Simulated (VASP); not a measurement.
Computed with PBEsol GGA, VASP's PBE PAW potentials (set 64) (plane waves; VASP).

VASP ran on this input.

**INCAR**
```
! general
SYSTEM  =  SiC
PREC    =  Accurate
ENCUT   =  530
LREAL   =  F
LASPH   =  T

! electronic loop
EDIFF   =  1E-6
NELM    =  100
ALGO    =  Normal

! smearing
ISMEAR  =  0
SIGMA   =  0.05

! functional
GGA     =  PS

! ions
IBRION  =  2
NSW     =  60
ISIF    =  3
EDIFFG  =  -0.01

! output
LWAVE   =  F
LCHARG  =  F
```

### KPOINTS
```
Automatic mesh
0
G
9 9 9
```

File POSCAR:
```
SiC
1
    0.0000000000     2.1800000000     2.1800000000
    2.1800000000     0.0000000000     2.1800000000
    2.1800000000     2.1800000000     0.0000000000
Si C
1 1
Direct
  0.0000000000   0.0000000000   0.0000000000
  0.7500000000   0.7500000000   0.7500000000
```

POTCAR, in this order: Si C (PBE.64 set). Program: vasp_std.

The run wrote:

OUTCAR:
```
 ion  position               nearest neighbor table
   1  0.000  0.000  0.000-   2 1.89   2 1.89   2 1.89   2 1.89
   2  0.750  0.750  0.750-   1 1.89   1 1.89   1 1.89   1 1.89
  LATTYP: Found a face centered cubic cell.
 ALAT       =     4.3600000000
 Subroutine PRICEL returns:
 Original cell was already a primitive cell.
 Subroutine GETGRP returns: Found 24 space group operations
The static configuration has the point symmetry T_d .
The dynamic configuration has the point symmetry T_d .
 Subroutine INISYM returns: Found 24 space group operations
 Subroutine IBZKPT returns following result:
 Found     35 irreducible k-points:

 Following reciprocal coordinates:
            Coordinates               Weight
  0.000000  0.000000  0.000000      1.000000
  0.111111  0.000000  0.000000      8.000000
  0.222222  0.000000  0.000000      8.000000
  0.333333  0.000000  0.000000      8.000000
  0.444444  0.000000  0.000000      8.000000
  0.111111  0.111111  0.000000      6.000000
  0.222222  0.111111  0.000000     24.000000
  0.333333  0.111111  0.000000     24.000000
  0.444444  0.111111  0.000000     24.000000
 -0.444444  0.111111  0.000000     24.000000
 -0.333333  0.111111  0.000000     24.000000
 -0.222222  0.111111  0.000000     24.000000
 -0.111111  0.111111  0.000000     12.000000
  0.222222  0.222222  0.000000      6.000000
  0.333333  0.222222  0.000000     24.000000
  0.444444  0.222222  0.000000     24.000000
 -0.444444  0.222222  0.000000     24.000000
 -0.333333  0.222222  0.000000     24.000000
 -0.222222  0.222222  0.000000     12.000000
  0.333333  0.333333  0.000000      6.000000
  0.444444  0.333333  0.000000     24.000000
 -0.444444  0.333333  0.000000     24.000000
 -0.333333  0.333333  0.000000     12.000000
  0.444444  0.444444  0.000000      6.000000
...
```

### OSZICAR
```
       N       E                     dE             d eps       ncg     rms          rms(c)
DAV:   1     0.468799603255E+01    0.46880E+01   -0.41814E+03   576   0.855E+02
DAV:   2    -0.173370603651E+02   -0.22025E+02   -0.20977E+02   840   0.110E+02
DAV:   3    -0.177072681277E+02   -0.37021E+00   -0.37021E+00   624   0.178E+01
DAV:   4    -0.177084525260E+02   -0.11844E-02   -0.11844E-02   880   0.109E+00
DAV:   5    -0.177084529959E+02   -0.46983E-06   -0.46983E-06   648   0.172E-02    0.872E+00
DAV:   6    -0.159978480888E+02    0.17106E+01   -0.70900E+00   600   0.150E+01    0.390E+00
DAV:   7    -0.159289866317E+02    0.68861E-01   -0.33376E-01   872   0.404E+00    0.175E+00
DAV:   8    -0.159146405919E+02    0.14346E-01   -0.19368E-02   592   0.120E+00    0.154E-01
DAV:   9    -0.159146164492E+02    0.24143E-04   -0.76386E-04   872   0.219E-01    0.102E-01
DAV:  10    -0.159146566843E+02   -0.40235E-04   -0.86810E-05   728   0.732E-02    0.215E-02
DAV:  11    -0.159146566710E+02    0.13339E-07   -0.12982E-05   712   0.224E-02    0.415E-03
DAV:  12    -0.159146568253E+02   -0.15437E-06   -0.52939E-07   360   0.575E-03
   1 F= -.15914657E+02 E0= -.15914657E+02  d E =-.159147E+02
```

File OUTCAR:
```
------------------------ aborting loop because EDIFF is reached ----------------------------------------
  FORCE on cell =-STRESS in cart. coord.  units (eV):
  Direction    XX          YY          ZZ          XY          YZ          ZX
  --------------------------------------------------------------------------------------
  Total       -0.0177599     -0.0177599     -0.0177599      0.0000000      0.0000000     -0.0000000
  in kB       -1.3732589     -1.3732589     -1.3732589      0.0000000      0.0000000     -0.0000000
  external PRESSURE =      -1.3732589 kB  Pullay stress =       0.0000000 kB
  volume of cell :       20.72
      direct lattice vectors                 reciprocal lattice vectors
     0.000000000  2.180000000  2.180000000    -0.229357798  0.229357798  0.229357798
     2.180000000  0.000000000  2.180000000     0.229357798 -0.229357798  0.229357798
     2.180000000  2.180000000  0.000000000     0.229357798  0.229357798 -0.229357798
  FREE ENERGIE OF THE ION-ELECTRON SYSTEM (eV)
  ---------------------------------------------------
  free  energy   TOTEN  =       -15.9146568253 eV

  energy  without entropy=      -15.9146568253  energy(sigma->0) =      -15.91465683

 reached required accuracy - stopping structural energy minimisation
```
(Selected blocks of OUTCAR.)

File OUTCAR:
```
 val. band max:        8.0413423931   @ k =   0.0000   0.0000   0.0000

 cond. band min:       9.4218518051   @ k =   0.4444   0.4444   0.0000


 Fermi energy:         8.2528273050

 k-point     1 :       0.0000    0.0000    0.0000
  band No.  band energies     occupation
      1      -7.3721      2.00000
      2       8.0413      2.00000
      3       8.0413      2.00000
      4       8.0413      2.00000
      5      14.2125      0.00000
      6      15.2742      0.00000
      7      15.2742      0.00000
      8      15.2742      0.00000

 k-point     2 :       0.1111    0.0000    0.0000
  band No.  band energies     occupation
      1      -7.1304      2.00000
      2       6.8208      2.00000
      3       7.8777      2.00000
      4       7.8777      2.00000
      5      14.4619      0.00000
      6      15.5660      0.00000
      7      15.5660      0.00000
      8      15.6563      0.00000

 k-point     3 :       0.2222    0.0000    0.0000
  band No.  band energies     occupation
      1      -6.4185      2.00000
      2       4.3791      2.00000
      3       7.5232      2.00000
      4       7.5232      2.00000
      5      14.0724      0.00000
      6      15.8932      0.00000
      7      15.8932      0.00000
      8      17.0114      0.00000

 k-point     4 :       0.3333    0.0000    0.0000
  band No.  band energies     occupation
      1      -5.2965      2.00000
      2       1.8369      2.00000
      3       7.1938      2.00000
      4       7.1938      2.00000
      5      13.6523      0.00000
      6      15.5978      0.00000
      7      15.5978      0.00000
      8      17.8434      0.00000

 k-point     5 :       0.4444    0.0000    0.0000
  band No.  band energies     occupation
      1      -4.0487      2.00000
      2      -0.1759      2.00000
      3       7.0091      2.00000
      4       7.0091      2.00000
      5      13.4305      0.00000
      6      15.2297      0.00000
      7      15.2297      0.00000
...
```

The compound is SiC in the zinc blende structure. The relaxation met its stopping criterion at the first step, so the cell is still the starting one, with a small pressure left. The 9 9 9 mesh misses the X point, where the conduction band has its minimum, so the gap between the printed band edges is slightly too large.
